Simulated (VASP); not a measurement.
```xyz
4
Lattice="0.0000 2.8765 2.8765 2.8765 0.0000 2.8765 2.8765 2.8765 0.0000" Properties=species:S:1:pos:R:3 pbc="T T T"
Mn     1.4383     1.4383     1.4383
Mn     4.3148     4.3148     4.3148
Mn     2.8765     2.8765     2.8765
Ge     0.0000     0.0000     0.0000
```

These are r2SCAN meta-GGA, VASP's PBE PAW potentials (set 64) (plane waves; VASP 6.6.1) values and carry that method's errors. Numerical set-up: 400 eV cut-off, 10×10×10 Γ-centred mesh, tetrahedra with Blöchl corrections, potentials Mn_pv Ge_d.

The run has a spin-polarised start.

### Question
Predict the cell moment, energy per atom (σ→0), band gap (over mesh and band path) with the smallest direct gap where there is one.

### Answer

| Item | Result |
|---|---|
| band gap (over mesh and band path) | none (metal, semimetal or under 0.01 eV) |
| cell moment | 1.00 μB |
| energy per atom (σ→0) | -14.578 eV/atom |

### Question
Give the moment on each site (PAW-sphere projection).

### Answer

| site | moment (μB) |
|---|---|
| Mn1 | -1.27 |
| Mn2 | -1.27 |
| Mn3 | 3.41 |
| Ge4 | 0.09 |

The absolute energy has meaning only against runs of the same code, potentials and settings.

The structure comes from a computed database's Mn3Ge entry (Fm-3m); how it stands against other phases isn't given here. It was relaxed first.
